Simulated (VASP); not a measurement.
## RuPtN2 with PBE + TS: from relaxation to properties

Aim: relax RuPtN2, then compute properties on the relaxed cell. The steps: rough relaxation of the start cell, full relaxation (PBE + TS), density, ELF and potential (PBE + TS), band structure (PBE + TS), total and projected DOS (PBE + TS), band structure (PBE + TS + SOC), core levels (PBE + TS) and electric field gradients (PBE + TS). The cell is invented: it takes the structure of a Materials Project entry for RuN (space group 216 there), with some of its atoms replaced by other elements, volume scaled by an estimate. It may not be a known or stable phase.

Program: VASP 6.6.1. Level of theory: PBE with TS, no spin polarisation; plane waves and PAW (Pt, Ru_pv, N), in the first sound run; inputs show where later runs differ. Results are calculated unless marked as measured.

## 1. The starting structure

Before any relaxation, the start is as follows. The structure is tetragonal, space group P-4m2 (No. 115). Conventional cell: a = 3.293 Å, b = 3.293 Å, c = 4.657 Å, α = 90.00°, β = 90.00°, γ = 90.00°. Nearest to Pt lie 4 N at 2.02 Å. Ru has 4 N at 2.02 Å nearest. Nearest to N lie 2 Pt at 2.02 Å and 2 Ru at 2.02 Å. It derives from RuN. it takes the structure of a Materials Project entry for RuN (space group 216 there), with some of its atoms replaced by other elements, volume scaled by an estimate. Farther neighbours and most contacts between anions are not listed.

As a file:

```cif
data_structure
_symmetry_space_group_name_H-M 'P 1'
_symmetry_Int_Tables_number 1
_cell_length_a 3.2932
_cell_length_b 3.2932
_cell_length_c 4.6573
_cell_angle_alpha 90.000
_cell_angle_beta 90.000
_cell_angle_gamma 90.000
_cell_volume 50.51
loop_
_atom_site_label
_atom_site_type_symbol
_atom_site_fract_x
_atom_site_fract_y
_atom_site_fract_z
_atom_site_occupancy
Pt1 Pt 0.00000 0.00000 0.00000 1
Ru2 Ru 0.50000 0.50000 0.50000 1
N3 N 0.00000 0.50000 0.75000 1
N4 N 0.50000 0.00000 0.25000 1
```

## 2. Rough relaxation of the start cell

The start is only an estimate, so a cheap relaxation brings it near a minimum before any careful run. PBE, the usual starting point, adds the gradient of the density. A dispersion term adds the long-range attraction that semilocal functionals lack. The Tkatchenko-Scheffler scheme scales free-atom polarisabilities by Hirshfeld volumes.

INCAR

```
SYSTEM = RuPtN2
PREC = Normal
ENCUT = 520
EDIFF = 1E-05
NELM = 60
ISMEAR = -1
SIGMA = 0.05
LREAL = .FALSE.
ALGO = Fast
GGA = PE
IVDW = 20
NBANDS = 23
LORBIT = 11
LWAVE = .FALSE.
LCHARG = .FALSE.
KPAR = 2
IBRION = 2
NSW = 40
ISIF = 3
EDIFFG = -0.04
```

POSCAR

```
RuPtN2
1.0
    3.2932010000      0.0000000000      0.0000000000
    0.0000000000      3.2932010000      0.0000000000
    0.0000000000      0.0000000000      4.6572900000
Pt Ru N
1 1 2
Direct
    0.0000000000      0.0000000000      0.0000000000
    0.5000000000      0.5000000000      0.5000000000
    0.0000000000      0.5000000000      0.7500000000
    0.5000000000      0.0000000000      0.2500000000
```

KPOINTS

```
Automatic mesh
0
Gamma
5 5 4
0 0 0
```

PAW data sets: Pt, Ru_pv and N (PBE family, release 64).

Command:

```bash
> mpirun -np 2 vasp_std
```

Numbers of over 12 decimals in the logs are rounded to 6 here.

Output:

```text
[banner, memory and clock lines left out]
running    2 mpi-ranks, on    1 nodes
 distrk:  each k-point on    1 cores,    2 groups
 distr:  one band on    1 cores,    1 groups

 POSCAR found type information on POSCAR PtRuN
 POSCAR found :  3 types and       4 ions
 LDA part: xc-table for (Slater+PW92), standard interpolation
 POSCAR, INCAR and KPOINTS ok, starting setup
 FFT: planning ... GRIDC
 FFT: planning ... GRID_SOFT
 FFT: planning ... GRID
 WAVECAR not read
 entering main loop
       N       E                     dE             d eps       ncg     rms          rms(c)
DAV:   1     0.283620375213E+03    0.28362E+03   -0.19048E+04   836   0.147E+03
DAV:   2    -0.206992918992E+02   -0.30432E+03   -0.29178E+03   982   0.395E+02
DAV:   3    -0.337418988472E+02   -0.13043E+02   -0.12868E+02   961   0.850E+01
DAV:   4    -0.338835609832E+02   -0.14166E+00   -0.14153E+00   942   0.942E+00
DAV:   5    -0.338860827346E+02   -0.25218E-02   -0.25217E-02   999   0.113E+00    0.332E+01
RMM:   6    -0.305327582263E+02    0.33533E+01   -0.20864E+01   828   0.266E+01    0.183E+01
RMM:   7    -0.294970826854E+02    0.10357E+01   -0.28783E+00   828   0.137E+01    0.130E+01
RMM:   8    -0.299685230382E+02   -0.47144E+00   -0.12819E+00   828   0.742E+00    0.808E+00
RMM:   9    -0.293458347565E+02    0.62269E+00   -0.40228E-01   828   0.443E+00    0.830E-01
RMM:  10    -0.293398880669E+02    0.59467E-02   -0.53911E-02   829   0.120E+00    0.302E-01
RMM:  11    -0.293407428355E+02   -0.85477E-03   -0.81367E-03   854   0.504E-01    0.210E-01
RMM:  12    -0.293409384320E+02   -0.19560E-03   -0.20367E-03   875   0.219E-01    0.598E-02
RMM:  13    -0.293409478315E+02   -0.93996E-05   -0.29928E-04   850   0.108E-01    0.207E-02
RMM:  14    -0.293409536092E+02   -0.57777E-05   -0.88905E-05   730   0.462E-02
 augmentation electrons   34.563747
 total        electrons   34.563747
 augmentation electrons   9492.37846158329
 total        electrons   9492.37846158329
 augmentation electrons   9.188035
 soft         electrons   25.375712
 total        electrons   34.563747
 translations:           2           2           2
   1 F= -.30567749E+02 E0= -.30562615E+02  d E =-.305677E+02
 curvature:   0.00 expect dE= 0.000E+00 dE for cont linesearch  0.000E+00
 trial: gam= 0.00000 g(F)=  0.388E+00 g(S)=  0.645E-01 ort = 0.000E+00 (trialstep = 0.100E+01)
 search vector abs. value=  0.453E+00
 bond charge predicted
       N       E                     dE             d eps       ncg     rms          rms(c)
DAV:   1    -0.303717680771E+02   -0.10308E+01   -0.89120E+01   828   0.730E+01    0.113E+01
RMM:   2    -0.302884718813E+02    0.83296E-01   -0.55180E+00   828   0.176E+01    0.935E+00
RMM:   3    -0.295493151631E+02    0.73916E+00   -0.12365E+00   828   0.809E+00    0.299E+00
RMM:   4    -0.294752983977E+02    0.74017E-01   -0.30209E-01   828   0.379E+00    0.798E-01
RMM:   5    -0.294768315240E+02   -0.15331E-02   -0.50844E-02   834   0.159E+00    0.442E-01
RMM:   6    -0.294776854847E+02   -0.85396E-03   -0.69493E-03   838   0.626E-01    0.188E-01
RMM:   7    -0.294781932498E+02   -0.50777E-03   -0.23087E-03   868   0.319E-01    0.827E-02
RMM:   8    -0.294781925008E+02    0.74902E-06   -0.70856E-04   874   0.145E-01    0.390E-02
RMM:   9    -0.294782003163E+02   -0.78155E-05   -0.13030E-04   769   0.701E-02    0.238E-02
RMM:  10    -0.294781998400E+02    0.47626E-06   -0.26978E-05   567   0.289E-02
 augmentation electrons   34.494810
 total        electrons   34.494810
 augmentation electrons   9047.12939346915
 total        electrons   9047.12939346915
 augmentation electrons   9.145203
 soft         electrons   25.349610
 total        electrons   34.494813
 translations:           2           2           2
   2 F= -.30756096E+02 E0= -.30750590E+02  d E =-.188347E+00
[... from here on, the cycles between the ionic steps are left out ...]
   3 F= -.30763549E+02 E0= -.30758807E+02  d E =-.195800E+00
   4 F= -.30772893E+02 E0= -.30766333E+02  d E =-.934435E-02
   5 F= -.30794450E+02 E0= -.30788739E+02  d E =-.309014E-01
   6 F= -.30794413E+02 E0= -.30788681E+02  d E =-.308641E-01
   7 F= -.30795223E+02 E0= -.30789285E+02  d E =-.809409E-03
   8 F= -.30795314E+02 E0= -.30789204E+02  d E =-.900953E-03
   9 F= -.30795940E+02 E0= -.30789781E+02  d E =-.625569E-03
  10 F= -.30796616E+02 E0= -.30790268E+02  d E =-.130203E-02
 curvature:  -2.05 expect dE=-0.297E-02 dE for cont linesearch -0.955E-05
 trial: gam= 1.00787 g(F)=  0.302E-03 g(S)=  0.114E-02 ort =-0.122E-03 (trialstep = 0.581E+00)
 search vector abs. value=  0.442E-02
 bond charge predicted
       N       E                     dE             d eps       ncg     rms          rms(c)
DAV:   1    -0.295644627904E+02   -0.19814E-02   -0.21522E-01   828   0.368E+00    0.519E-01
RMM:   2    -0.295615460109E+02    0.29168E-02   -0.10211E-02   828   0.793E-01    0.284E-01
RMM:   3    -0.295608799168E+02    0.66609E-03   -0.26953E-03   828   0.369E-01    0.289E-01
RMM:   4    -0.295602703511E+02    0.60957E-03   -0.10645E-03   828   0.233E-01    0.759E-02
RMM:   5    -0.295602427752E+02    0.27576E-04   -0.34963E-04   850   0.110E-01    0.580E-02
RMM:   6    -0.295602507879E+02   -0.80126E-05   -0.91221E-05   690   0.534E-02
 augmentation electrons   34.472302
 total        electrons   34.472302
 augmentation electrons   9342.41935208836
 total        electrons   9342.41935208836
 augmentation electrons   9.129195
 soft         electrons   25.343110
 total        electrons   34.472305
 translations:           2           2           1
  11 F= -.30797076E+02 E0= -.30790612E+02  d E =-.459973E-03
 trial-energy change:   -0.000460  1 .order   -0.000515   -0.000770   -0.000260
 step:   0.8785(harm=  0.8785)  dis= 0.00224  next Energy=   -30.797198 (dE=-0.581E-03)
 reached required accuracy - stopping structural energy minimisation
```

The job ended after 33 s (2 MPI ranks of AMD EPYC 9R14 (Zen 4), shared host; peak memory 0.26 GiB).

Lines that name or quote the potential files are left out of all logs, and their timing lines are given in words.

OUTCAR, selected parts (step 2):

```text
ion  position               nearest neighbor table
   1  0.000  0.000  0.000-   3 2.02   4 2.02   3 2.02   4 2.02   2 3.29   2 3.29   2 3.29   2 3.29
                             2 3.29   2 3.29   2 3.29   2 3.29
   2  0.500  0.500  0.500-   3 2.02   4 2.02   4 2.02   3 2.02   1 3.29   1 3.29   1 3.29   1 3.29
                             1 3.29   1 3.29   1 3.29   1 3.29
   3  0.000  0.500  0.750-   1 2.02   2 2.02   1 2.02   2 2.02
   4  0.500  0.000  0.250-   1 2.02   2 2.02   2 2.02   1 2.02

  LATTYP: Found a simple tetragonal cell.
 ALAT       =     3.2932010000
 C/A-ratio  =     1.4142137088

 Subroutine GETGRP returns: Found  8 space group operations
 (whereof  8 operations were pure point group operations)

The static configuration has the point symmetry D_2d.

 Found     18 irreducible k-points:

   k-points           NKPTS =     18   k-points in BZ     NKDIM =     18   number of bands    NBANDS=     23

   dimension x,y,z NGX =    18 NGY =   18 NGZ =   28
   dimension x,y,z NGXF=    36 NGYF=   36 NGZF=   56

   ENCUT  =  520.0 eV  38.22 Ry    6.18 a.u.   6.12  6.12  8.66*2*pi/ulx,y,z

   NELECT =      34.0000    total number of electrons

 k-points in reciprocal lattice and weights: Automatic mesh
   0.00000000  0.00000000  0.00000000       0.010
   0.20000000  0.00000000  0.00000000       0.040
   0.40000000  0.00000000  0.00000000       0.040
   0.20000000  0.20000000  0.00000000       0.040
   0.40000000  0.20000000  0.00000000       0.080
   0.40000000  0.40000000  0.00000000       0.040
   0.00000000  0.00000000  0.25000000       0.020
   0.20000000  0.00000000  0.25000000       0.080
   0.40000000  0.00000000  0.25000000       0.080
[...]
0.40000000  0.20000000  0.50000000       0.080
   0.40000000  0.40000000  0.50000000       0.040

 average (electrostatic) potential at core
       1 -65.9377       2 -71.8583       3 -61.8240       4 -61.8240

 E-fermi :   9.0619

 k-point     1 :       0.0000    0.0000    0.0000
  band No.  band energies     occupation
    ...
     14       6.1120      2.00000
     15       7.3396      2.00000
     16       8.1831      2.00000
     17       8.3617      2.00000
     18       8.3617      2.00000
     19       9.2773      0.02660
     20      12.4789      0.00000
     21      12.6124      0.00000
     22      12.6124      0.00000
     23      16.7658      0.00000

 k-point     2 :       0.2000    0.0000    0.0000
  band No.  band energies     occupation
    ...
     12       4.9029      2.00000
     13       5.9033      2.00000
     14       5.9192      2.00000
     15       6.7671      2.00000
     16       7.4869      2.00000
     17       9.1973      0.12518
     18       9.2812      0.02460
     19      10.1457      0.00000
     20      11.7914      0.00000
     21      12.1785      0.00000
    ...

 k-point     3 :       0.4000    0.0000    0.0000
  band No.  band energies     occupation
    ...
     13       5.7253      2.00000
     14       6.1519      2.00000
     15       6.4468      2.00000
     16       8.0314      2.00000
     17       8.8458      1.97385
     18       9.6570      0.00001
     19      10.3719      0.00000
     20      10.6095      0.00000
     21      12.0593      0.00000
     22      13.3326      0.00000
    ...

  Hirshfeld charges:
            ion         q(e)
   ------------------------------
      1     Pt       0.26356222
      2     Ru       0.27721123
      3     N       -0.27038673
      4     N       -0.27038673

  Number of pair interactions contributing to vdW energy:  105420

  Edisp (eV):   -1.23683

  Total      -0.03748    -0.03748    -0.00528     0.00000     0.00000     0.00000
  in kB      -1.20814    -1.20814    -0.17016     0.00000     0.00000     0.00000
  external pressure =       -0.86 kB  Pullay stress =        0.00 kB

  energy-cutoff  :      520.00
  volume of cell :       49.71
      direct lattice vectors                 reciprocal lattice vectors
     3.250354847  0.000000000 -0.000000000     0.307658716  0.000000000 -0.000000000
     0.000000000  3.250354847  0.000000000     0.000000000  0.307658716  0.000000000
     0.000000000  0.000000000  4.705088025     0.000000000  0.000000000  0.212535875

 POSITION                                       TOTAL-FORCE (eV/Angst)
 -----------------------------------------------------------------------------------
      0.00000      0.00000      4.70509         0.000000      0.000000      0.000000
      1.62518      1.62518      2.35254         0.000000     -0.000000      0.000000
      0.00000      1.62518      3.41596         0.000000      0.000000      0.031811
      1.62518      3.25035      1.28913        -0.000000      0.000000     -0.031811
 -----------------------------------------------------------------------------------
    total drift:                                0.000000     -0.000000      0.000000

  FREE ENERGIE OF THE ION-ELECTRON SYSTEM (eV)
  ---------------------------------------------------
  free  energy   TOTEN  =       -30.7970761591 eV

  energy  without entropy=      -30.7841472479  energy(sigma->0) =      -30.79061170

 reached required accuracy - stopping structural energy minimisation

 total charge
# of ion       s       p       d       tot
------------------------------------------
    1        0.610   0.640   8.099   9.349
    2        0.377   6.308   6.071  12.755
    3        1.264   2.374   0.000   3.639
    4        1.264   2.374   0.000   3.639
--------------------------------------------------
tot          3.515  11.696  14.170  29.381

[... 3 further parts left out ...]
```

This run has no spin polarisation, although Ru can carry a moment. The k-mesh is coarse for a metal. LASPH is off, so gradient terms of the non-spherical density inside the spheres are left out; for open d or f shells this can shift gaps and moments. This relaxation is a rough one on cheap settings, only to bring the start near its minimum. The run keeps the 8 symmetry operations of its start, so it cannot find a distortion of lower symmetry.

Step by step:

| step | energy less that of the first step (eV) | largest force (eV/Å) | pressure (GPa) | volume (Å³) |
| --- | --- | --- | --- | --- |
| 1 | 0.0000 | 2.0060 | -4.21 | 50.51 |
| 2 | -0.1883 | 0.1194 | 7.94 | 48.12 |
| 3 | -0.1958 | 0.4367 | 5.56 | 48.49 |
| 4 | -0.2051 | 0.2442 | -4.66 | 50.80 |
| 5 | -0.2267 | 0.0423 | -0.25 | 49.72 |
| 6 | -0.2267 | 0.0362 | -0.33 | 49.74 |
| 7 | -0.2275 | 0.0264 | -0.03 | 49.68 |
| 8 | -0.2276 | 0.0801 | 0.33 | 49.62 |
| 9 | -0.2282 | 0.0736 | 0.07 | 49.68 |
| 10 | -0.2289 | 0.0559 | -0.57 | 49.83 |
| 11 | -0.2293 | 0.0318 | -0.09 | 49.71 |

| conventional cell, symmetrised | before | after | change |
| --- | --- | --- | --- |
| a (Å) | 3.293 | 3.250 | -1.3 % |
| b (Å) | 3.293 | 3.250 | -1.3 % |
| c (Å) | 4.657 | 4.705 | +1.0 % |
| volume (Å³/atom) | 12.63 | 12.43 | -1.6 % |

The atoms that moved most (Å, as changes of fractional coordinates times the final cell):

| atom | dx | dy | dz | length |
| --- | --- | --- | --- | --- |
| N3 | 0.000 | 0.000 | -0.113 | 0.113 |
| N4 | 0.000 | 0.000 | 0.113 | 0.113 |

The relaxed structure:

```xyz
4
Lattice="3.2504 0.0000 0.0000 0.0000 3.2504 0.0000 0.0000 0.0000 4.7051" Properties=species:S:1:pos:R:3 pbc="T T T"
Pt    0.0000    0.0000    0.0000
Ru    1.6252    1.6252    2.3525
N     0.0000    1.6252    3.4160
N     1.6252    0.0000    1.2891
```

Numbers from this step:

| Item | Value |
| --- | --- |
| electrons | 34 |
| bands | 23 |
| irreducible k-points | 18 |
| symmetry operations | 8 |
| free energy (TOTEN) | -30.80 eV |
| energy at zero smearing | -30.79 eV |
| Fermi energy | 9.062 eV |
| pressure | -0.08621 GPa |
| metallic | yes |
| SCF cycles over all ionic steps | 85 |

It ends with a largest force of 0.032 eV/Å and a pressure of -0.09 GPa.

[end of part 1 of 5]

[Lines on the potential files, build, host, timing and source positions are cut from VASP's logs without a mark.]

[Logs are printed without paths, hosts, clocks, repeated set-up lines and the standing remarks that a program may print on its own settings, such as how far it seeks lower states.]

[Hosts, paths, dates, database ids (printed as entryN), source tags and the programs' standing remarks are cut or masked in the printed files.]

[A measured line is paired with the nearest computed mode of its activity, which favours agreement.]

[In band tables of VASP the shares of atoms and orbitals are scaled to a sum of 1 inside the atoms' spheres.]
